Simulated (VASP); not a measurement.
Calculation: PBEsol GGA, VASP's PBE PAW potentials (set 64) (plane waves; VASP 6.6.1). For the first row: Numerical set-up: 400 eV cut-off, 13×13×4 Γ-centred mesh, tetrahedra with Blöchl corrections, potentials Ag Sn_d.

```csv
system,energy (eV/atom)
Ag₃Sn (space group P-6m2),-3.4622
Ag (fcc),-3.3087
Sn (beta),-4.2599
```

The references are the elements' solids at the same level; no temperature or zero-point terms are added.

Q: What is the formation energy per atom of Ag3Sn in this hypothetical P-6m2 structure?

A: The references average (3×(-3.3087) + 1×(-4.2599))/4 = -3.5465 eV, so the formation energy is -3.4622 − (-3.5465) = 0.084 eV/atom. The positive sign holds for this ordering only, not for the known orthorhombic (Pmmn) phase of Ag3Sn.
